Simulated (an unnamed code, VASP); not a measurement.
# H19C13O12 (amorphous polycarbonate of ethylene at 300 K): VASP beside the unnamed code, part 2 of 2

One calculation is typed for both programs; each brings its own data sets. How far apart do they land? Of the first pair: The structure shown is the start of the unnamed-code relaxation below; VASP solves that cell, so the two are compared at the walk's first step.

VASP 6.6.1 and the unnamed code.

So far. Step 3 (VASP: single point, PBE with D3(BJ), start cell, pair 1): The run ends at a pressure of 0.74 GPa, with forces up to 4.0 eV/Å.

### 4. Differences

Known differences besides the potentials themselves: fixed occupations in the unnamed code, narrow Gaussian smearing in VASP; the cutoff is 420 eV in the unnamed code and 520 eV in VASP (PREC = Accurate, projectors in real space). Total energies have different zeros and are not compared.

Forces on 10 of the 176 atoms, those with the largest forces and the largest differences (eV/Å; atoms numbered as in POSCAR):

| atom | unnamed code x, y, z | VASP x, y, z |
| --- | --- | --- |
| C10 | -2.344, 2.645, 0.910 | -2.460, 2.670, 1.039 |
| C22 | -0.574, -3.156, 0.099 | -0.492, -3.208, 0.006 |
| C34 | 0.421, 3.002, 1.061 | 0.446, 2.971, 0.812 |
| C35 | 1.164, -3.382, -0.249 | 1.239, -3.469, -0.146 |
| C45 | 1.338, 0.155, -3.010 | 1.464, 0.128, -3.026 |
| O54 | 0.201, 0.118, -0.677 | 0.010, 0.572, -0.743 |
| O58 | 0.427, 3.089, 0.426 | 0.521, 3.124, 0.385 |
| O62 | 3.097, -0.802, -2.339 | 3.066, -0.814, -2.474 |
| O66 | -0.149, 0.286, 0.008 | -0.463, 0.505, -0.336 |
| O81 | -0.092, -0.157, -0.220 | 0.218, -0.462, -0.555 |

The forces differ by 106 meV/Å r.m.s., which is 11.2 % of the r.m.s. force of 0.947 eV/Å (both taken over all components).

### 5. The unnamed code: relaxation, PBE with D3(BJ)

This run makes the geometry at which the two programs are then compared.

The structure compared here is the end of the unnamed-code relaxation.

This is the run of step 2 again, met here at its other cell.

### 6. VASP: single point, PBE with D3(BJ), relaxed atoms in a fixed cell, pair 2

The same cell, functional and mesh now go to VASP, with its own data sets.

INCAR

```
SYSTEM = H19C13O12
PREC = Accurate
ENCUT = 520
EDIFF = 1E-06
NELM = 120
ISMEAR = 0
SIGMA = 0.01
LREAL = Auto
ALGO = Normal
GGA = PE
IVDW = 12
NBANDS = 409
LORBIT = 11
LWAVE = .FALSE.
LCHARG = .FALSE.
ISIF = 2
LASPH = .TRUE.
GGA_COMPAT = .FALSE.
EFERMI = MIDGAP
```

POSCAR

```
H19C13O12
1.0
   12.6157000000      0.0000000000      0.0000000000
    0.0000000000     12.6157000000      0.0000000000
    0.0000000000      0.0000000000     12.6157000000
C O H
52 48 76
Direct
    0.1599900000      0.7816700000      0.2214400000
    0.9895900000      0.7066700000      0.2358800000
    0.8266400000      0.6153100000      0.2494600000
    0.7886200000      0.5027000000      0.2574500000
    0.7491300000      0.3640600000      0.1368600000
    0.7264400000      0.2310200000      0.0066400000
    0.6292500000      0.2618500000      0.9418200000
    0.6442000000      0.1495500000      0.7938900000
    0.6484300000      0.0264400000      0.6531600000
    0.6304900000      0.9071700000      0.6526500000
    0.7963400000      0.8422300000      0.5974100000
    0.9558300000      0.7744900000      0.5261500000
    0.0329800000      0.8627100000      0.5002100000
    0.9958800000      0.0210900000      0.5923600000
    0.9742300000      0.1777800000      0.6880400000
    0.0023800000      0.2209200000      0.7964600000
    0.9703600000      0.3886800000      0.8823800000
    0.0444600000      0.4041000000      0.0536200000
    0.1362600000      0.4805500000      0.0468800000
    0.2717900000      0.3896800000      0.1380700000
    0.4226800000      0.3168600000      0.2232700000
    0.4806100000      0.4016000000      0.2843800000
    0.4457600000      0.5554400000      0.3834800000
    0.3955200000      0.6952400000      0.5003100000
    0.3919300000      0.6689700000      0.6178000000
    0.2838100000      0.6300700000      0.6558200000
    0.7512200000      0.2298600000      0.4286100000
    0.6775500000      0.0818800000      0.3433400000
    0.5932600000      0.9302400000      0.2735000000
    0.6008800000      0.9448300000      0.1549200000
[... 140 atom lines left out ...]
    0.3613400000      0.3696000000      0.6529500000
    0.4538700000      0.1942100000      0.6553400000
    0.4342400000      0.1812300000      0.5168900000
    0.2969400000      0.0789400000      0.6217900000
    0.2546600000      0.1982000000      0.6827800000
    0.2363000000      0.1783200000      0.5441600000
```

KPOINTS

```
Automatic mesh
0
Gamma
1 1 1
0 0 0
```

PAW data sets: C, O and H (PBE family, release 64).

Command:

```sh
export OMP_NUM_THREADS=3
mpirun -np 1 vasp_gam
```

Numbers of over 12 decimals in the logs are rounded to 6 here.

The log of the run:

```text
[... set-up lines as in an earlier step ...]
 entering main loop
       N       E                     dE             d eps       ncg     rms          rms(c)
DAV:   1     0.474686566928E+04    0.47469E+04   -0.31560E+05   842   0.132E+03
DAV:   2    -0.630499613298E+03   -0.53774E+04   -0.51297E+04  1019   0.324E+02
DAV:   3    -0.114153774643E+04   -0.51104E+03   -0.50642E+03   996   0.104E+02
DAV:   4    -0.115326475054E+04   -0.11727E+02   -0.11671E+02  1036   0.170E+01
[...]
DAV:  18    -0.107408196051E+04    0.32947E-05   -0.14266E-05  1012   0.104E-02    0.390E-03
DAV:  19    -0.107408195939E+04    0.11239E-05   -0.30460E-06   820   0.453E-03    0.193E-03
DAV:  20    -0.107408195879E+04    0.59568E-06   -0.37109E-07   692   0.300E-03
   1 F= -.10827689E+04 E0= -.10827689E+04  d E =0.000000E+00
```

From OUTCAR (step 6):

```text
  FREE ENERGIE OF THE ION-ELECTRON SYSTEM (eV)
  ---------------------------------------------------
  free  energy   TOTEN  =     -1082.7689155243 eV

  energy  without entropy=    -1082.7689155243  energy(sigma->0) =    -1082.76891552
```

The run ends at a pressure of 0.25 GPa, with forces up to 0.49 eV/Å.

### 7. Side by side

Compared:

| quantity | unnamed code | VASP | difference |
| --- | --- | --- | --- |
| gap on the k mesh (eV) | 5.555 | 5.565 | -0.010 |

Forces on 7 of the 176 atoms, those with the largest forces and the largest differences (eV/Å; atoms numbered as in POSCAR):

| atom | unnamed code x, y, z | VASP x, y, z |
| --- | --- | --- |
| O66 | 0.003, 0.003, 0.001 | -0.339, 0.136, -0.310 |
| O69 | 0.000, 0.000, -0.004 | -0.194, 0.445, 0.016 |
| O72 | 0.001, 0.001, 0.003 | -0.270, -0.043, 0.394 |
| O78 | -0.008, 0.002, 0.002 | 0.416, -0.115, -0.209 |
| O84 | -0.004, -0.003, -0.001 | -0.102, 0.094, 0.461 |
| O93 | -0.011, -0.012, 0.015 | 0.339, -0.274, 0.208 |
| O96 | -0.001, 0.008, 0.001 | 0.305, -0.022, 0.381 |

The forces differ by 107 meV/Å r.m.s., where the r.m.s. force is 0.006 eV/Å in the unnamed code and 0.107 eV/Å in VASP: the atoms lie near their places of rest in the unnamed code, so a percentage would say little (all taken over all components). A gap on the mesh is an upper bound, since the band edges may lie between its points.

### 8. Results

```json
{
 "r.m.s. force difference (single point, PBE with D3(BJ), start cell, pair 1)": "11 % of the r.m.s. force",
 "r.m.s. force difference (single point, PBE with D3(BJ), relaxed atoms in a fixed cell, pair 2)": "107 meV/Å"
}
```

In words: The r.m.s. force difference is 107 meV/Å (single point, PBE with D3(BJ), relaxed atoms in a fixed cell, pair 2), beyond the 12 meV/Å picked in this series as the mark of a large difference. What causes the difference of the single point, PBE with D3(BJ), start cell, pair 1 pair stays open here. What causes the difference of the single point, PBE with D3(BJ), relaxed atoms in a fixed cell, pair 2 pair stays open here. How closely two codes agree says nothing of how well the functional describes the real material.

[Lines on the potential files, build, host, timing and source positions are cut from VASP's logs without a mark.]

[Logs are printed without paths, hosts, clocks, repeated set-up lines and the standing remarks that a program may print on its own settings, such as how far it seeks lower states.]

[Hosts, paths, dates, database ids (printed as entryN), source tags and the programs' standing remarks are cut or masked in the printed files.]

[VASP runs that did not converge can be left out without a line of their own.]
